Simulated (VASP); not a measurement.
A convergence study with VASP on PbF$_{2}$ (fluorite): one setting is varied, all else stays as given below, so the limit is that of these other settings. ε∞ is the independent-particle value.

```
PbF2
1.0
    0.00000     2.97000     2.97000
    2.97000     0.00000     2.97000
    2.97000     2.97000     0.00000
Pb F
1 2
Direct
  0.00000   0.00000   0.00000
  0.25000   0.25000   0.25000
  0.75000   0.75000   0.75000
```

The numbers are results of PBE GGA, VASP's PBE PAW potentials (set 64) (plane waves; VASP), not measurements. The tightest run used: 700 eV cut-off, 5×5×5 Γ-centred mesh, Gaussian smearing of 0.050 eV, potentials Pb_d F.

```tsv
setting	mean ε∞	bands
NBANDS = 15	2.20	15
NBANDS = 16	2.70	16
NBANDS = 18	3.20	18
```

Task: These are the cheaper rows. Estimate the results at NBANDS = 142, and how far the last row shown lies from them.

Result: 
```tsv
quantity	tightest run	last row shown is off by
mean ε∞	3.64	-0.44
```

The compound is PbF2 in the fluorite structure, the β form. The cell was not relaxed at this level.
